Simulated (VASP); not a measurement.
OSZICAR of a VASP run on YNi$_{2}$ (space group Fd-3m):

**OSZICAR**
```
       N       E                     dE             d eps       ncg     rms          rms(c)
DAV:   1     0.390331211928E+03    0.39033E+03   -0.20255E+04  1184   0.137E+03
DAV:   2    -0.109649061650E+02   -0.40130E+03   -0.39076E+03  1184   0.389E+02
DAV:   3    -0.456456314696E+02   -0.34681E+02   -0.32738E+02  1764   0.116E+02
DAV:   4    -0.487638140413E+02   -0.31182E+01   -0.30537E+01  1933   0.259E+01
DAV:   5    -0.488276130980E+02   -0.63799E-01   -0.63754E-01  1792   0.382E+00    0.701E+01
DAV:   6    -0.633629398970E+02   -0.14535E+02   -0.16354E+02  1528   0.137E+02    0.382E+01
DAV:   7    -0.434259409874E+02    0.19937E+02   -0.10336E+02  1562   0.907E+01    0.267E+01
DAV:   8    -0.430819730326E+02    0.34397E+00   -0.93166E+00  1701   0.182E+01    0.162E+01
DAV:   9    -0.430819599004E+02    0.13132E-04   -0.29622E-01  1699   0.302E+00    0.111E+01
DAV:  10    -0.430441762786E+02    0.37784E-01   -0.57218E-01  1674   0.656E+00    0.224E+00
DAV:  11    -0.430210436145E+02    0.23133E-01   -0.11497E-01  1734   0.298E+00    0.156E+00
DAV:  12    -0.430234119275E+02   -0.23683E-02   -0.18226E-02  1452   0.131E+00    0.136E+00
DAV:  13    -0.430157779027E+02    0.76340E-02   -0.20427E-02  1896   0.115E+00    0.134E-01
DAV:  14    -0.430160488597E+02   -0.27096E-03   -0.28943E-03  1692   0.279E-01    0.208E-01
DAV:  15    -0.430160529389E+02   -0.40792E-05   -0.64673E-05  1687   0.437E-02    0.192E-01
DAV:  16    -0.430159610551E+02    0.91884E-04   -0.79708E-05  2030   0.554E-02    0.141E-01
DAV:  17    -0.430159366166E+02    0.24439E-04   -0.15243E-04  1981   0.725E-02    0.189E-02
DAV:  18    -0.430159372311E+02   -0.61448E-06   -0.14522E-05  1543   0.205E-02    0.184E-02
DAV:  19    -0.430159363207E+02    0.91036E-06   -0.87261E-07   683   0.565E-03
   1 F= -.43015936E+02 E0= -.42898626E+02  d E =-.234620E+00
```

Q: Which electronic solver shows in the log?

A: It is blocked Davidson (ALGO = Normal, or the opening steps of other solvers). The INCAR had ALGO = Normal.

Q: How was spin treated?

A: Without spin polarisation: there is no mag entry.

Q: Can the final energy be trusted as converged?

A: Self-consistency was reached. It stopped with EDIFF = 1E-6, NELM = 100 (LDA (Ceperley-Alder, Perdew-Zunger), plane waves, VASP's LDA PAW potentials (set 64)).

The structure comes from a computed database's YNi2 entry (Fd-3m); how it stands against other phases isn't given here. The cell was not relaxed at this level. The run is one of a series of settings (KPOINTS 6×6×6 Γ-centred mesh against the base run), some of them coarse on purpose. The run is not spin-polarised, so no magnetic state was tried.
